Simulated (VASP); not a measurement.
Computed with PBE GGA, VASP's PBE PAW potentials (set 64) (plane waves; VASP).

The input files of a VASP run:

File KPOINTS:
```
K-points
0
Gamma
1 1 1
0 0 0
```

File POSCAR:
```
Na31Cl31
1
   11.3688618516     0.0000000000     0.0000000000
    0.0000000000    11.3688618516    -0.0000000000
   -0.0000000000    -0.0000000000    11.3688618516
Na Cl
31 31
Direct
  0.5000000000   0.0000000000   0.0000000000
  0.7500000000   0.2500000000   0.0000000000
  0.7500000000   0.0000000000   0.2500000000
  0.0000000000   0.0000000000   0.0000000000
  0.2500000000   0.2500000000   0.0000000000
  0.5000000000   0.5000000000   0.0000000000
  0.7500000000   0.7500000000   0.0000000000
  0.2500000000   0.0000000000   0.2500000000
  0.5000000000   0.2500000000   0.2500000000
  0.7500000000   0.5000000000   0.2500000000
  0.5000000000   0.0000000000   0.5000000000
  0.7500000000   0.2500000000   0.5000000000
  0.7500000000   0.0000000000   0.7500000000
  0.0000000000   0.5000000000   0.0000000000
  0.2500000000   0.7500000000   0.0000000000
  0.0000000000   0.2500000000   0.2500000000
  0.2500000000   0.5000000000   0.2500000000
  0.5000000000   0.7500000000   0.2500000000
  0.0000000000   0.0000000000   0.5000000000
  0.2500000000   0.2500000000   0.5000000000
  0.7500000000   0.7500000000   0.5000000000
  0.2500000000   0.0000000000   0.7500000000
  0.5000000000   0.2500000000   0.7500000000
  0.7500000000   0.5000000000   0.7500000000
  0.0000000000   0.7500000000   0.2500000000
  0.0000000000   0.5000000000   0.5000000000
  0.2500000000   0.7500000000   0.5000000000
  0.0000000000   0.2500000000   0.7500000000
  0.2500000000   0.5000000000   0.7500000000
  0.5000000000   0.7500000000   0.7500000000
  0.0000000000   0.7500000000   0.7500000000
  0.7500000000   0.2500000000   0.2500000000
  0.0000000000   0.5000000000   0.2500000000
  0.0000000000   0.2500000000   0.5000000000
  0.2500000000   0.2500000000   0.2500000000
  0.7500000000   0.7500000000   0.2500000000
  0.0000000000   0.0000000000   0.2500000000
  0.5034730000   0.2479190000   0.5038240000
  0.7543050000   0.4983450000   0.4971540000
  0.0000000000   0.7500000000   0.5000000000
  0.7500000000   0.2500000000   0.7500000000
  0.0000000000   0.5000000000   0.7500000000
  0.0000000000   0.2500000000   0.0000000000
  0.2500000000   0.7500000000   0.2500000000
  0.5000000000   0.0000000000   0.2500000000
  0.2505850000   0.5014550000   0.4987850000
  0.5013270000   0.7499660000   0.4964330000
  0.7500000000   0.0000000000   0.5000000000
  0.2500000000   0.2500000000   0.7500000000
  0.5018720000   0.4963770000   0.7532060000
  0.7500000000   0.7500000000   0.7500000000
  0.0000000000   0.0000000000   0.7500000000
  0.5000000000   0.2500000000   0.0000000000
  0.7500000000   0.5000000000   0.0000000000
  0.0000000000   0.7500000000   0.0000000000
  0.2500000000   0.0000000000   0.5000000000
  0.2500000000   0.7500000000   0.7500000000
  0.5000000000   0.0000000000   0.7500000000
  0.2500000000   0.5000000000   0.0000000000
  0.5000000000   0.7500000000   0.0000000000
  0.7500000000   0.0000000000   0.0000000000
  0.2500000000   0.0000000000   0.0000000000
```

**INCAR**
```
SYSTEM = Na31Cl31
PREC = Normal
ENCUT = 400
EDIFF = 1E-5
NELM = 100
ALGO = Fast
LREAL = Auto
LASPH = .TRUE.
ISMEAR = 0
SIGMA = 0.05
GGA = PE
LWAVE = .FALSE.
LCHARG = .FALSE.
NELMIN = 4
ISYM = 0
NELECT = 435.0
ISPIN = 2
NUPDOWN = 1
MAGMOM = 62*0.0161
LORBIT = 10
IBRION = 2
ISIF = 2
NSW = 60
EDIFFG = -0.03
```

POTCAR, in this order: Na_pv Cl (PBE.64 set). Program: vasp_gam.

Q: What will the output report for the largest plane-wave count and the FFT grid (NGX, NGY, NGZ)?

A: 
largest plane-wave count: 13373 (vasp_gam keeps only half of the sphere)
FFT grid (NGX, NGY, NGZ): 56 × 56 × 56

The cell is a supercell with a defect, built from NaCl (rock salt): vac_Na-vac_Cl, charge -1.
